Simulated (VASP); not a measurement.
Data:

```xyz
6
Lattice="-2.8747 4.9104 2.7744 2.8747 -4.9104 2.7744 2.8747 4.9104 -2.7744" Properties=species:S:1:pos:R:3 pbc="T T T"
Si    -0.0022    -0.0657     4.2131
Si     0.0702    -0.0024     1.3141
S      1.6630     3.7289     2.8478
S      1.1168     1.2097     0.0317
S      1.7656     6.0986    -0.0834
S      1.1360    -1.1483     2.7741
```

Method: PBE GGA, VASP's PBE PAW potentials (set 64) (plane waves; VASP). Numerical set-up: 300 eV cut-off, 4×5×4 Γ-centred mesh, Fermi-Dirac smearing of 0.010 eV, potentials Si S.

Question: Estimate the energy per atom (σ→0), largest force.

Answer: 
| Property | Value |
|---|---|
| energy per atom (σ→0) | -5175 meV/atom |
| largest force | 0.08567 Ry/bohr |

The absolute energy has meaning only against runs of the same code, potentials and settings.

The structure comes from a computed database's SiS2 entry; how it stands against other phases isn't given here. The cell was not relaxed at this level, atoms are displaced from their ideal sites.
